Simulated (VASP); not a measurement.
## Ga₃InAs₄ (ordered alloy cell): computed properties

The numbers are results of PBEsol GGA, VASP's PBE PAW potentials (set 64) (plane waves; VASP 6.6.1), not measurements.

| Quantity | Result |
|---|---|
| space group | R3m (160) |
| cell | a = 4.0754 Å, b = 4.0754 Å, c = 40.0809 Å, α = 90.00°, β = 90.00°, γ = 120.00° |
| volume per atom | 24.02 Å^3/atom |
| band gap (over mesh and band path) | none (metal, semimetal or under 0.01 eV) |
| density | 5.39 g/cm³ |

```cif
data_As4Ga3In
_chemical_formula_sum 'In1 As4 Ga3'
_space_group_name_H-M_alt 'P 1'
_space_group_IT_number 1
_cell_length_a 4.07539
_cell_length_b 4.07539
_cell_length_c 16.34252
_cell_angle_alpha 60.083
_cell_angle_beta 60.083
_cell_angle_gamma 60.000
loop_
_space_group_symop_operation_xyz
  'x, y, z'
loop_
_atom_site_label
_atom_site_type_symbol
_atom_site_fract_x
_atom_site_fract_y
_atom_site_fract_z
_atom_site_occupancy
In1 In 0.00248 0.00248 0.99814 1
As1 As 0.23373 0.23373 0.07470 1
As2 As 0.24507 0.24507 0.31620 1
As3 As 0.25457 0.25457 0.55907 1
As4 As 0.26456 0.26456 0.80158 1
Ga1 Ga 0.99000 0.99000 0.25750 1
Ga2 Ga 0.99992 0.99992 0.50006 1
Ga3 Ga 0.00967 0.00967 0.74275 1
```

Unless said otherwise, spin-orbit coupling is left out, though it shifts the bands of the heavy elements here.

The structure was generated: Ga3InAs4 was put into an ordered model structure (R3m), which need not be its known phase. It was relaxed first. Symmetry was kept, so distortions that lower it aren't found.
